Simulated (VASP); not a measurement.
# TaN in VASP: notebook

Runs on TaN. Level: PBE. Tasks: relaxation of the atoms.

Everything below comes from runs of VASP 6.6.1. Logs are shortened: lines on timing, memory, paths and dates and some standing lists are left out, and cuts for length are marked.

**1. The cell of the first run**

The cell holds a slab with vacuum, 6 atoms: a = 3.123 Å, b = 3.123 Å, c = 20.417 Å, α = 90.00°, β = 90.00°, γ = 90.00°.

**2. Relaxation of the atoms, PBE**

Contents of INCAR:

```
PREC = Accurate
ENCUT = 520
EDIFF = 1E-6
ISMEAR = -1
SIGMA = 0.08
LREAL = False
LASPH = True
NELM = 80
ALGO = Normal
ISIF = 2
LWAVE = False
LCHARG = False
LDIPOL = True
IDIPOL = 3
DIPOL = 0.5 0.5 0.500
GGA = PE
IBRION = 2
NSW = 60
EDIFFG = -0.01
KPAR = 2
```

Contents of KPOINTS:

```
regular mesh
0
Gamma
  13 13 1
```

Contents of POSCAR:

```
TaN
1.0
    3.1233934549      0.0000000000      0.0000000000
    0.0000000000      3.1233934549      0.0000000000
    0.0000000000      0.0000000000     20.4171000000
Ta N
3 3
Direct
    0.2500000000      0.2500000000      0.3918273069
    0.7500000000      0.7500000000      0.5000000000
    0.2500000000      0.2500000000      0.6081726931
    0.7500000000      0.7500000000      0.3918273069
    0.2500000000      0.2500000000      0.5000000000
    0.7500000000      0.7500000000      0.6081726931
```

Potentials or basis: VASP PAW PBE potentials, release 64 (Ta_pv, N).

On the command line:

```sh
$ cat potpaw_PBE.64/Ta_pv/POTCAR potpaw_PBE.64/N/POTCAR > POTCAR
$ mpirun -np 2 vasp_std > vasp.out
```

OUTCAR:

```text
PREC = Accurate
   ENCUT = 520
   EDIFF = 1E-6
   ISMEAR = -1
   LREAL = False
   LASPH = True
   NELM = 80
   ISIF = 2
   GGA = PE
   IBRION = 2
   NSW = 60
   EDIFFG = -0.01

 ion  position               nearest neighbor table
   1  0.250  0.250  0.392-   4 2.21   4 2.21   4 2.21   4 2.21   5 2.21   2 3.12   2 3.12   2 3.12
                             2 3.12
   2  0.750  0.750  0.500-   5 2.21   5 2.21   5 2.21   5 2.21   6 2.21   4 2.21   3 3.12   3 3.12
                             1 3.12   3 3.12   1 3.12   1 3.12   3 3.12   1 3.12
   3  0.250  0.250  0.608-   6 2.21   6 2.21   6 2.21   6 2.21   5 2.21   2 3.12   2 3.12   2 3.12
                             2 3.12
   4  0.750  0.750  0.392-   1 2.21   1 2.21   1 2.21   1 2.21   2 2.21
   5  0.250  0.250  0.500-   2 2.21   2 2.21   2 2.21   2 2.21   3 2.21   1 2.21
   6  0.750  0.750  0.608-   3 2.21   3 2.21   3 2.21   3 2.21   2 2.21

  LATTYP: Found a simple tetragonal cell.
 ALAT       =     3.1233934549
 C/A-ratio  =     6.5368325492

  Lattice vectors:

 A1 = (   3.1233934549,   0.0000000000,   0.0000000000)
 A2 = (   0.0000000000,   3.1233934549,   0.0000000000)
 A3 = (   0.0000000000,   0.0000000000,  20.4171000000)

Analysis of symmetry for initial positions (statically):
=====================================================================
 Subroutine PRICEL returns:
 Original cell was already a primitive cell.

 Routine SETGRP: Setting up the symmetry group for a
 simple tetragonal supercell.

 Subroutine GETGRP returns: Found 16 space group operations
 (whereof  4 operations were pure point group operations)
 out of a pool of 16 trial point group operations.

The static configuration has the point symmetry C_2v.
 The point group associated with its full space group is D_4h.

Analysis of symmetry for dynamics (positions and initial velocities):
=====================================================================
 Subroutine PRICEL returns:
 Original cell was already a primitive cell.

 Routine SETGRP: Setting up the symmetry group for a
 simple tetragonal supercell.

 Subroutine GETGRP returns: Found 16 space group operations
 (whereof  4 operations were pure point group operations)
 out of a pool of 16 trial point group operations.

The dynamic configuration has the point symmetry C_2v.
 The point group associated with its full space group is D_4h.

 Subroutine INISYM returns: Found 16 space group operations
 (whereof  4 operations are pure point group operations),
 and found     1 'primitive' translations
[... 124 lines left out ...]
  volume/ion in A,a.u.               =      33.20       224.02
  Fermi-wavevector in a.u.,A,eV,Ry     =   1.018762  1.925181 14.121162  1.037876
  Thomas-Fermi vector in A             =   2.152238
   LORBIT       =      0    0 simple, 1 ext, 2 COOP (PROOUT), +10 PAW based schemes
   GGA     = PE    functional components
   LHFCALC =     F    Hartree Fock is set to
   AEXX    =    0.0000 exact exchange contribution
   IVDW    =     0    specifies the selected vdW correction
   LEPSILON=     F    determine dielectric tensor
   LRPA    =     F    only Hartree local field effects (RPA)
 conjugate gradient relaxation of ions
 non-spin polarized calculation
  energy-cutoff  :      520.00
  volume of cell :      199.18
 maximum number of plane-waves:      5416
 NGX is ok and might be reduce to    24
   NGX = 11   NGY = 11   NGZ = 75

--------------------------------------- Ionic step        1  -------------------------------------------

 number of electron      48.0000001 magnetization

 Free energy of the ion-electron system (eV)
  ---------------------------------------------------
  ext. energy  EPLUGINS =         0.00000000
  ---------------------------------------------------
  free energy    TOTEN  =       -63.56519536 eV

  energy without entropy =      -63.48032513  energy(sigma->0) =      -63.52276024

------------------------ aborting loop because EDIFF is reached ----------------------------------------

  FORCE on cell =-STRESS in cart. coord.  units (eV):
  Direction    XX          YY          ZZ          XY          YZ          ZX
  --------------------------------------------------------------------------------------
  -------------------------------------------------------------------------------------
  Total       -8.6065740     -8.6065740      0.1418322     -0.0000000      0.0000000     -0.0000000
  in kB      -69.2298584    -69.2298584      1.1408746     -0.0000000      0.0000000     -0.0000000
  external PRESSURE =     -45.7729474 kB  Pullay stress =       0.0000000 kB
[... 301 lines left out ...]
  FREE ENERGIE OF THE ION-ELECTRON SYSTEM (eV)
  ---------------------------------------------------
  free  energy   TOTEN  =       -63.9541085453 eV

  energy  without entropy=      -63.8534672977  energy(sigma->0) =      -63.90378792

 dipolmoment           0.000000      0.000000      0.000000 electrons x Angstroem

--------------------------------------- Ionic step        9  -------------------------------------------

 number of electron      48.0000000 magnetization

 dipolmoment           0.000000      0.000000     -0.000000 electrons x Angstroem

 Free energy of the ion-electron system (eV)
  ---------------------------------------------------
  ext. energy  EPLUGINS =         0.00000000
  ---------------------------------------------------
  free energy    TOTEN  =       -63.95418749 eV

  energy without entropy =      -63.85325567  energy(sigma->0) =      -63.90372158

 E-fermi :   0.7082     XC(G=0):  -5.3620

 val. band max:        0.7058204318   @ k =   0.3846   0.3846   0.0000
 cond. band min:       0.7147877391   @ k =   0.3846   0.2308   0.0000
 fundamental gap:      0.0089673073
 Fermi energy:         0.7081649679

 k-point     1 :       0.0000    0.0000    0.0000
  band No.  band energies     occupation
      1     -35.5890      2.00000
      2     -35.4978      2.00000
      3     -35.1933      2.00000
      4     -35.1933      2.00000
      5     -35.1287      2.00000
      6     -35.1287      2.00000
[... 733 lines left out ...]
     27       2.8867      0.00000
     28       3.3724      0.00000

 [... further k-points ...]

------------------------ aborting loop because EDIFF is reached ----------------------------------------

 vacuum level on the upper side and lower side of the slab       (xc-potential included)        -0.132        -0.132

  FORCE on cell =-STRESS in cart. coord.  units (eV):
  Direction    XX          YY          ZZ          XY          YZ          ZX
  --------------------------------------------------------------------------------------
  -------------------------------------------------------------------------------------
  Total       -8.4607295     -8.4607295     -0.0604593      0.0000000     -0.0000000      0.0000000
  in kB      -68.0567093    -68.0567093     -0.4863250      0.0000000     -0.0000000      0.0000000
  external PRESSURE =     -45.5332479 kB  Pullay stress =       0.0000000 kB
[... 21 lines left out ...]
  FREE ENERGIE OF THE ION-ELECTRON SYSTEM (eV)
  ---------------------------------------------------
  free  energy   TOTEN  =       -63.9541874930 eV

  energy  without entropy=      -63.8532556699  energy(sigma->0) =      -63.90372158

 reached required accuracy - stopping structural energy minimisation

 vacuum level on the upper side and lower side of the slab         4.031         4.031
```

OSZICAR:

```text
N       E                     dE             d eps       ncg     rms          rms(c)
DAV:   1     0.414195069663E+03    0.41420E+03   -0.26300E+04  1944   0.151E+03
DAV:   2    -0.367868390792E+02   -0.45098E+03   -0.44248E+03  1928   0.386E+02
DAV:   3    -0.722987620131E+02   -0.35512E+02   -0.34694E+02  1888   0.101E+02
DAV:   4    -0.742067733376E+02   -0.19080E+01   -0.18504E+01  2192   0.208E+01
[... 88 lines left out ...]
DAV:   1    -0.639540273663E+02    0.80697E-04   -0.35265E-02  1592   0.132E+00    0.397E-02
DAV:   2    -0.639541902582E+02   -0.16289E-03   -0.18573E-03  1828   0.274E-01    0.240E-02
DAV:   3    -0.639541887837E+02    0.14745E-05   -0.54507E-05  2116   0.467E-02    0.144E-02
DAV:   4    -0.639541875081E+02    0.12756E-05   -0.11559E-05  1848   0.269E-02    0.626E-03
DAV:   5    -0.639541874930E+02    0.15119E-07   -0.80793E-06  1756   0.191E-02
   9 F= -.63954187E+02 E0= -.63903722E+02  d E =-.789476E-04
```

Wall time 3.9 min (2 MPI ranks of Intel Xeon 6975P-C (Granite Rapids), shared host); peak memory 0.36 GiB.

Results:

* Free energy: -63.9542 eV
* Energy gained by relaxing: 64.8 meV/atom
* Ionic steps: 9
* Largest force after relaxing: 0.008 eV/Å
* Band gap on the k mesh: zero (bands 24 and 25 overlap by 2.14 eV)

Forces in eV/Å, atoms in the order of the input:
```
Ta   0.000  0.000  0.008
Ta   0.000  0.000  0.000
Ta   0.000  0.000 -0.008
N    0.000  0.000 -0.006
N    0.000  0.000  0.000
N    0.000  0.000  0.006
```

Step by step:
```
step  energy change (eV)  largest force (eV/Å)  pressure (GPa)
   1              0.0000                1.6100           -4.58
   2             -0.3306                0.6190           -4.29
   3             -0.3798                0.2411           -3.97
   4             -0.3823                0.1649           -3.88
   5             -0.3823                0.1616           -3.85
   6             -0.3864                0.0952           -4.13
   7             -0.3889                0.0307           -4.60
   8             -0.3889                0.0217           -4.56
   9             -0.3890                0.0077           -4.55
```

Final structure:
```yaml
crystal:
  lattice:
    - [3.12339, 0.00000, 0.00000]
    - [0.00000, 3.12339, 0.00000]
    - [0.00000, 0.00000, 20.41710]
  atoms:
    - { symbol: Ta, position: [0.25000, 0.25000, 0.39702] }
    - { symbol: Ta, position: [0.75000, 0.75000, 0.50000] }
    - { symbol: Ta, position: [0.25000, 0.25000, 0.60298] }
    - { symbol: N, position: [0.75000, 0.75000, 0.38427] }
    - { symbol: N, position: [0.25000, 0.25000, 0.50000] }
    - { symbol: N, position: [0.75000, 0.75000, 0.61573] }
```

Caveat: the highest band is partly filled, so the run has too few bands; spin-orbit coupling is left out, which moves the levels of the heavy elements.

**3. Relaxation of the atoms, PBE**

Contents of INCAR:

```
SYSTEM = TaN
PREC = Accurate
ENCUT = 520
EDIFF = 1E-7
ISMEAR = -1
SIGMA = 0.08
LREAL = .FALSE.
LASPH = .TRUE.
NELM = 80
ALGO = Normal
ISIF = 2
LWAVE = .FALSE.
LCHARG = .FALSE.
LDIPOL = .TRUE.
IDIPOL = 3
DIPOL = 0.5 0.5 0.500
GGA = PE
IBRION = 2
NSW = 32
EDIFFG = -0.01
KPAR = 2
```

Contents of KPOINTS:

```
Automatic mesh
0
G
  13 13 1
  0 0 0
```

Contents of POSCAR:

```
TaN
1.0
    3.1233934549      0.0000000000      0.0000000000
    0.0000000000      3.1233934549      0.0000000000
    0.0000000000      0.0000000000     20.4171000000
Ta N
3 3
Direct
    0.2500000000      0.2500000000      0.3972404933
    0.7500000000      0.7500000000      0.5000000003
    0.2500000000      0.2500000000      0.6027595063
    0.7500000000      0.7500000000      0.3844025642
    0.2500000000      0.2500000000      0.4999999991
    0.7500000000      0.7500000000      0.6155974368
```

Potentials or basis: VASP PAW PBE potentials, release 64 (Ta_pv, N).

On the command line:

```sh
$ cat potpaw_PBE.64/Ta_pv/POTCAR potpaw_PBE.64/N/POTCAR > POTCAR
$ mpirun -np 2 vasp_std > vasp.out
```

Run time: 2.2 min. Hardware: 2 MPI ranks of Intel Xeon 6975P-C (Granite Rapids), shared host; peak memory 0.37 GiB.

It converged, with:

- Free energy: -63.9542 eV
- Energy gained by relaxing: 0.0 meV/atom
- Ionic steps: 5
- Largest force after relaxing: 0.009 eV/Å
- Band gap on the k mesh: zero (bands 24 and 25 overlap by 2.14 eV)

Forces on the atoms (eV/Å):
```
Ta   0.000  0.000  0.004
Ta   0.000  0.000  0.000
Ta   0.000  0.000 -0.004
N    0.000  0.000 -0.009
N    0.000  0.000  0.000
N    0.000  0.000  0.009
```

Step by step:
| step | energy change (eV) | largest force (eV/Å) | pressure (GPa) |
| --- | --- | --- | --- |
| 1 | 0.0000 | 0.0336 | -4.43 |
| 2 | -0.0001 | 0.0187 | -4.47 |
| 3 | -0.0002 | 0.0116 | -4.50 |
| 4 | -0.0002 | 0.0129 | -4.56 |
| 5 | -0.0002 | 0.0088 | -4.54 |

Final structure:
```
Ta N
1.0
     3.12339    0.00000    0.00000
     0.00000    3.12339    0.00000
     0.00000    0.00000   20.41710
Ta N
3 3
Direct
  0.25000 0.25000 0.39704
  0.75000 0.75000 0.50000
  0.25000 0.25000 0.60296
  0.75000 0.75000 0.38430
  0.25000 0.25000 0.50000
  0.75000 0.75000 0.61570
```

Levels at points of the mesh, in eV from the Fermi level:
| k point | band 22 | band 23 | band 24 | band 25 | band 26 | band 27 |
| --- | --- | --- | --- | --- | --- | --- |
| (0.00, 0.00, 0.00) | -3.24 | -3.24 | -2.14 | -1.26 | -1.26 | -0.51 |

Caveat: spin-orbit coupling is left out, which moves the levels of the heavy elements.
